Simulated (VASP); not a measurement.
The system is NiGe2O3.

```
Ni Ge O
1.0
     3.17692    0.00000    0.00000
     0.00000    3.32424    3.58082
     0.00000   -3.32424    3.58082
Ni Ge O
1 2 3
Direct
  0.50000 0.80726 0.80726
  0.00000 0.01639 0.01639
  0.50000 0.48796 0.48796
  0.50000 0.19389 0.19389
  0.00000 0.30218 0.69233
  0.00000 0.69233 0.30218
```

The cell was built by a generator and needn't be a form met in nature.

- Program: VASP 6.6.1
- Task: relaxation of cell and atoms
- Functional: PBE
- Potentials or basis: VASP PAW PBE potentials, release 64 (Ni, Ge_d, O)
- Cutoff: 520 eV
- k mesh: 4 × 3 × 3
- Occupations: gaussian, width 0.15 eV
- Spin: collinear spin, ferromagnetic start
- Starting moments: [1.0, 0.0, 0.0, 0.0, 0.0, 0.0] μB

At the start: pressure -2.2 GPa; volume 12.61 Å³/atom.

Problem. How do energy, volume and symmetry change on relaxing?

Solution. Over 17 steps the energy falls by 175.2 meV/atom; space group Amm2 (No. 38, to 0.05 Å); moment 0.00 μB per cell.

The path:
```
step  energy change (eV)  largest force (eV/Å)  pressure (GPa)  volume (Å³)
   1              0.0000                2.9448           -2.23        75.63
   2             -0.5483                1.4197            0.06        73.70
   3             -0.5564                1.5552            1.16        73.45
   4             -0.8733                1.3665            1.24        73.46
   5             -0.9171                1.3484            1.88        73.40
   6             -1.0006                0.5114           -1.64        75.09
   7             -1.0039                0.3795           -0.41        74.81
   8             -1.0039                0.3946           -1.16        74.85
   9             -1.0309                0.2804            0.45        74.31
  10             -1.0309                0.2821            2.34        74.15
  11             -1.0453                0.1938            0.78        75.16
  12             -1.0457                0.2734           -0.11        75.51
  13             -1.0458                0.2258            0.94        75.28
  14             -1.0459                0.2418            0.56        75.40
  15             -1.0507                0.1194           -0.57        75.73
  16             -1.0507                0.1260           -0.19        75.73
  17             -1.0515                0.0523            0.30        75.61
```

Final structure:
```cif
data_structure
_symmetry_space_group_name_H-M 'P 1'
_symmetry_Int_Tables_number 1
_cell_length_a 2.8337
_cell_length_b 5.1717
_cell_length_c 5.1717
_cell_angle_alpha 85.998
_cell_angle_beta 90.000
_cell_angle_gamma 90.000
_cell_volume 75.61
loop_
_atom_site_label
_atom_site_type_symbol
_atom_site_fract_x
_atom_site_fract_y
_atom_site_fract_z
_atom_site_occupancy
Ni1 Ni 0.50000 0.79112 0.79112 1
Ge1 Ge 0.00000 0.02771 0.02771 1
Ge2 Ge 0.50000 0.45926 0.45926 1
O1 O 0.50000 0.20924 0.20924 1
O2 O 0.00000 0.33119 0.68148 1
O3 O 0.00000 0.68148 0.33119 1
```

Caveat: the k mesh is coarse (spacing up to 0.49 Å⁻¹), so the values aren't converged; the relaxation stopped at a loose force limit of 0.08 eV/Å, so its end isn't a converged minimum.

Run time: the PBE cell relaxation behind this (6 atoms in its input) took 5.8 min (wall time) on one MPI rank of Intel Xeon Platinum 8488C (Sapphire Rapids). The command was `mpirun -np 1 vasp_std > vasp.out`. The host was shared, so the time is rough.
